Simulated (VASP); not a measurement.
Computed with PBE GGA, VASP's PBE PAW potentials (set 64) (plane waves; VASP).

VASP input:

**POSCAR**
```
ZnS
1
    1.7588296792    -3.0463821094     0.0000000000
    1.7588296792     3.0463821094     0.0000000000
    0.0000000000     0.0000000000     5.8733554675
Zn S
2 2
Direct
  0.6666670000   0.3333330000   0.5031601111
  0.3333330000   0.6666670000   0.0031601111
  0.6666670000   0.3333330000   0.8718398889
  0.3333330000   0.6666670000   0.3718398889
```

### INCAR
```
SYSTEM = ZnS
PREC = Accurate
ENCUT = 500
EDIFF = 1E-6
NELM = 100
ALGO = Normal
LREAL = .FALSE.
LASPH = .TRUE.
ISMEAR = 0
SIGMA = 0.05
GGA = PE
LMAXMIX = 4
LWAVE = .FALSE.
LCHARG = .FALSE.
IBRION = 2
ISIF = 3
NSW = 40
EDIFFG = -0.02
PSTRESS = 450
```

**KPOINTS**
```
Automatic mesh
0
Gamma
7 7 4
0 0 0
```

POTCAR, in this order: Zn S (PBE.64 set). Program: vasp_std.

The resulting files:

File OSZICAR:
```
...
DAV:   9    -0.114066826826E+02   -0.20712E-04   -0.23102E-04  1180   0.282E-01    0.259E-02
DAV:  10    -0.114066851144E+02   -0.24319E-05   -0.32188E-05  1264   0.120E-01    0.199E-02
DAV:  11    -0.114066847660E+02    0.34843E-06   -0.84847E-06  1206   0.753E-02
   3 F= 0.51251915E+01 E0= 0.51251915E+01  d E =-.210219E+00
       N       E                     dE             d eps       ncg     rms          rms(c)
DAV:   1    -0.113561758543E+02    0.50509E-01   -0.56759E-02  1218   0.525E+00    0.502E-01
DAV:   2    -0.113524686069E+02    0.37072E-02   -0.15280E-02  1206   0.380E+00    0.219E-01
DAV:   3    -0.113520391770E+02    0.42943E-03   -0.47816E-04  1256   0.272E-01    0.104E-01
DAV:   4    -0.113519099105E+02    0.12927E-03   -0.16610E-04  1280   0.931E-02    0.567E-02
DAV:   5    -0.113518993210E+02    0.10590E-04   -0.95135E-06  1574   0.696E-02    0.261E-02
DAV:   6    -0.113518974918E+02    0.18292E-05   -0.10271E-05  1496   0.408E-02    0.413E-03
DAV:   7    -0.113518969933E+02    0.49845E-06   -0.32892E-06   872   0.337E-02
   4 F= 0.51246547E+01 E0= 0.51246547E+01  d E =-.210756E+00
       N       E                     dE             d eps       ncg     rms          rms(c)
DAV:   1    -0.113291361367E+02    0.22761E-01   -0.10110E-02  1218   0.222E+00    0.211E-01
DAV:   2    -0.113284742560E+02    0.66188E-03   -0.27225E-03  1206   0.160E+00    0.923E-02
DAV:   3    -0.113283995011E+02    0.74755E-04   -0.83469E-05  1218   0.111E-01    0.444E-02
DAV:   4    -0.113283772031E+02    0.22298E-04   -0.29192E-05  1258   0.386E-02    0.237E-02
DAV:   5    -0.113283758380E+02    0.13650E-05   -0.91598E-07   690   0.290E-02    0.114E-02
DAV:   6    -0.113283761841E+02   -0.34606E-06   -0.32371E-06   862   0.185E-02
   5 F= 0.51247244E+01 E0= 0.51247244E+01  d E =-.210686E+00
       N       E                     dE             d eps       ncg     rms          rms(c)
DAV:   1    -0.113973957681E+02   -0.69020E-01   -0.13663E-01  1234   0.631E+00    0.633E-01
DAV:   2    -0.113924114554E+02    0.49843E-02   -0.30011E-02  1242   0.438E+00    0.286E-01
DAV:   3    -0.113916820883E+02    0.72937E-03   -0.19037E-03  1244   0.434E-01    0.145E-01
DAV:   4    -0.113914033850E+02    0.27870E-03   -0.32965E-04  1188   0.161E-01    0.580E-02
DAV:   5    -0.113913790854E+02    0.24300E-04   -0.44705E-05  1384   0.149E-01    0.271E-02
DAV:   6    -0.113913776508E+02    0.14346E-05   -0.35951E-05  1146   0.531E-02    0.596E-03
DAV:   7    -0.113913777526E+02   -0.10183E-06   -0.22923E-06   696   0.134E-02
   6 F= 0.51242312E+01 E0= 0.51242312E+01  d E =-.493133E-03
       N       E                     dE             d eps       ncg     rms          rms(c)
DAV:   1    -0.113806371912E+02    0.10740E-01   -0.41440E-03  1234   0.110E+00    0.112E-01
DAV:   2    -0.113804830859E+02    0.15411E-03   -0.92747E-04  1242   0.774E-01    0.504E-02
DAV:   3    -0.113804628497E+02    0.20236E-04   -0.58309E-05  1260   0.790E-02    0.250E-02
DAV:   4    -0.113804560644E+02    0.67853E-05   -0.10148E-05  1182   0.278E-02    0.106E-02
DAV:   5    -0.113804557966E+02    0.26777E-06   -0.10060E-06   582   0.250E-02
   7 F= 0.51242111E+01 E0= 0.51242111E+01  d E =-.513278E-03
       N       E                     dE             d eps       ncg     rms          rms(c)
DAV:   1    -0.113717262199E+02    0.87298E-02   -0.57831E-02  1074   0.201E+00    0.207E-01
DAV:   2    -0.113711288827E+02    0.59734E-03   -0.28755E-03  1428   0.102E+00    0.115E-01
DAV:   3    -0.113709240569E+02    0.20483E-03   -0.40981E-04  1248   0.253E-01    0.500E-02
DAV:   4    -0.113708860133E+02    0.38044E-04   -0.11233E-04  1248   0.106E-01    0.205E-02
DAV:   5    -0.113708860059E+02    0.73442E-08   -0.22461E-05  1240   0.673E-02    0.102E-02
DAV:   6    -0.113708862615E+02   -0.25558E-06   -0.49287E-06   960   0.385E-02
   8 F= 0.51235646E+01 E0= 0.51235646E+01  d E =-.646471E-03
       N       E                     dE             d eps       ncg     rms          rms(c)
DAV:   1    -0.113488721101E+02    0.22014E-01   -0.51879E-01  1074   0.598E+00    0.622E-01
DAV:   2    -0.113434769974E+02    0.53951E-02   -0.25846E-02  1428   0.306E+00    0.345E-01
DAV:   3    -0.113416369645E+02    0.18400E-02   -0.37361E-03  1242   0.758E-01    0.151E-01
DAV:   4    -0.113412919684E+02    0.34500E-03   -0.10079E-03  1254   0.317E-01    0.627E-02
DAV:   5    -0.113412897698E+02    0.21986E-05   -0.19905E-04  1222   0.200E-01    0.311E-02
DAV:   6    -0.113412911330E+02   -0.13632E-05   -0.45555E-05  1308   0.115E-01    0.121E-02
DAV:   7    -0.113412904944E+02    0.63864E-06   -0.50761E-06  1092   0.567E-02
   9 F= 0.51222552E+01 E0= 0.51222552E+01  d E =-.195584E-02
       N       E                     dE             d eps       ncg     rms          rms(c)
DAV:   1    -0.113084386259E+02    0.32853E-01   -0.20734E+00  1068   0.119E+01    0.125E+00
DAV:   2    -0.112866365905E+02    0.21802E-01   -0.10483E-01  1434   0.617E+00    0.690E-01
DAV:   3    -0.112794012714E+02    0.72353E-02   -0.15243E-02  1236   0.151E+00    0.305E-01
DAV:   4    -0.112780152008E+02    0.13861E-02   -0.39698E-03  1254   0.627E-01    0.130E-01
DAV:   5    -0.112779979827E+02    0.17218E-04   -0.76892E-04  1216   0.393E-01    0.636E-02
DAV:   6    -0.112780019590E+02   -0.39763E-05   -0.18117E-04  1300   0.226E-01    0.241E-02
DAV:   7    -0.112779999819E+02    0.19771E-05   -0.20504E-05  1258   0.113E-01    0.921E-03
DAV:   8    -0.112780002731E+02   -0.29120E-06   -0.34019E-06   952   0.178E-02
  10 F= 0.51225865E+01 E0= 0.51225865E+01  d E =-.162453E-02
       N       E                     dE             d eps       ncg     rms          rms(c)
DAV:   1    -0.113271083792E+02   -0.49108E-01   -0.73424E-01  1074   0.733E+00    0.744E-01
DAV:   2    -0.113194571586E+02    0.76512E-02   -0.37731E-02  1452   0.375E+00    0.412E-01
DAV:   3    -0.113169022560E+02    0.25549E-02   -0.51278E-03  1232   0.885E-01    0.183E-01
DAV:   4    -0.113163846724E+02    0.51758E-03   -0.13856E-03  1256   0.377E-01    0.717E-02
DAV:   5    -0.113163789498E+02    0.57225E-05   -0.27935E-04  1216   0.238E-01    0.347E-02
DAV:   6    -0.113163800628E+02   -0.11129E-05   -0.64996E-05  1286   0.131E-01    0.137E-02
DAV:   7    -0.113163799245E+02    0.13823E-06   -0.64846E-06  1148   0.633E-02
  11 F= 0.51219072E+01 E0= 0.51219072E+01  d E =-.230392E-02
       N       E                     dE             d eps       ncg     rms          rms(c)
DAV:   1    -0.113593674253E+02   -0.42987E-01   -0.14399E-01  1228   0.455E+00    0.551E-01
DAV:   2    -0.113558117969E+02    0.35556E-02   -0.18043E-02  1276   0.300E+00    0.268E-01
DAV:   3    -0.113547846364E+02    0.10272E-02   -0.17652E-03  1320   0.497E-01    0.139E-01
DAV:   4    -0.113545296839E+02    0.25495E-03   -0.51180E-04  1238   0.213E-01    0.487E-02
DAV:   5    -0.113545161123E+02    0.13572E-04   -0.10250E-04  1232   0.136E-01    0.223E-02
DAV:   6    -0.113545162097E+02   -0.97355E-07   -0.27621E-05  1240   0.679E-02    0.743E-03
DAV:   7    -0.113545161378E+02    0.71876E-07   -0.27949E-06   894   0.468E-02
  12 F= 0.51219811E+01 E0= 0.51219811E+01  d E =0.739544E-04
       N       E                     dE             d eps       ncg     rms          rms(c)
DAV:   1    -0.113348121192E+02    0.19704E-01   -0.44743E-02  1228   0.251E+00    0.309E-01
DAV:   2    -0.113337030836E+02    0.11090E-02   -0.56284E-03  1276   0.169E+00    0.150E-01
DAV:   3    -0.113333918554E+02    0.31123E-03   -0.55312E-04  1334   0.284E-01    0.771E-02
DAV:   4    -0.113333172995E+02    0.74556E-04   -0.15782E-04  1246   0.119E-01    0.280E-02
DAV:   5    -0.113333143991E+02    0.29004E-05   -0.31687E-05  1242   0.751E-02    0.126E-02
DAV:   6    -0.113333149564E+02   -0.55725E-06   -0.84814E-06  1092   0.376E-02
  13 F= 0.51218038E+01 E0= 0.51218038E+01  d E =-.103396E-03
```

OUTCAR:
```
------------------------ aborting loop because EDIFF is reached ----------------------------------------
  FORCE on cell =-STRESS in cart. coord.  units (eV):
  Direction    XX          YY          ZZ          XY          YZ          ZX
  --------------------------------------------------------------------------------------
  Total       16.4260901     16.4260763     16.4130154      0.0000000      0.0000000      0.0000000
  in kB      449.2061518    449.2057725    448.8485967      0.0000000      0.0000000      0.0000000
  external PRESSURE =      -0.9131597 kB  Pullay stress =     450.0000000 kB
  volume of cell :       58.59
      direct lattice vectors                 reciprocal lattice vectors
     1.707407920 -2.957316019 -0.000000000     0.292841561 -0.169072225  0.000000000
     1.707407920  2.957316019  0.000000000     0.292841561  0.169072225 -0.000000000
     0.000000000  0.000000000  5.801416762     0.000000000 -0.000000000  0.172371688
  FREE ENERGIE OF THE ION-ELECTRON SYSTEM (eV)
  ---------------------------------------------------
  free  energy   TOTEN  =       -11.3333149564 eV

  energy  without entropy=      -11.3333149564  energy(sigma->0) =      -11.33331496
  enthalpy is  TOTEN    =         5.1218037607 eV   P V=       16.4551187171

 reached required accuracy - stopping structural energy minimisation
```
(Selected blocks of OUTCAR.)

File CONTCAR:
```
ZnS
   1.00000000000000
     1.7074079203936823   -2.9573160189504319   -0.0000000000000000
     1.7074079203936823    2.9573160189504319    0.0000000000000000
     0.0000000000000000    0.0000000000000000    5.8014167618139583
  Zn              S
     2     2
Direct
     0.6666669999999968    0.3333330000000032    0.5057030673176627
     0.3333330000000032    0.6666669999999968    0.0057030673176624
     0.6666669999999968    0.3333330000000032    0.8692969326823373
     0.3333330000000032    0.6666669999999968    0.3692969326823377
```

### OUTCAR
```
 val. band max:        5.5375280077   @ k =   0.0000   0.0000   0.0000

 cond. band min:       8.5243195909   @ k =   0.2857   0.2857   0.0000


 Fermi energy:         5.7887215327

 k-point     1 :       0.0000    0.0000    0.0000
  band No.  band energies     occupation
      1     -10.2853      2.00000
      2      -8.7833      2.00000
      3      -2.6956      2.00000
      4      -2.5492      2.00000
      5      -2.5492      2.00000
      6      -2.4665      2.00000
      7      -2.3977      2.00000
      8      -2.3977      2.00000
      9      -1.7984      2.00000
     10      -1.7984      2.00000
     11      -1.6560      2.00000
     12      -1.6560      2.00000
     13      -1.4154      2.00000
     14       4.1770      2.00000
     15       4.1770      2.00000
     16       5.1265      2.00000
     17       5.5375      2.00000
     18       5.5375      2.00000
     19       8.9192      0.00000
     20       9.4197      0.00000
     21      11.3218      0.00000
     22      11.5907      0.00000

 k-point     2 :       0.1429    0.0000    0.0000
  band No.  band energies     occupation
      1     -10.0639      2.00000
      2      -8.6463      2.00000
      3      -2.6423      2.00000
      4      -2.6149      2.00000
      5      -2.5121      2.00000
      6      -2.4032      2.00000
      7      -2.3328      2.00000
      8      -2.2931      2.00000
      9      -1.8421      2.00000
     10      -1.7961      2.00000
     11      -1.6417      2.00000
     12      -1.5864      2.00000
     13      -1.3713      2.00000
     14       2.8431      2.00000
     15       3.6943      2.00000
     16       4.3077      2.00000
     17       4.8730      2.00000
     18       5.2751      2.00000
     19       9.6265      0.00000
     20      10.1175      0.00000
     21      11.2777      0.00000
     22      12.0306      0.00000

 k-point     3 :       0.2857    0.0000    0.0000
  band No.  band energies     occupation
      1      -9.4761      2.00000
...
```

Energy and stress use the plane-wave basis of the starting cell.

The compound is ZnS in the wurtzite structure, the high-temperature form. This run relaxes it under an external pressure of 45 GPa, where real ZnS has long since turned to the rocksalt structure, so the compressed wurtzite cell is hypothetical. Symmetry was kept, so distortions that lower it aren't found.
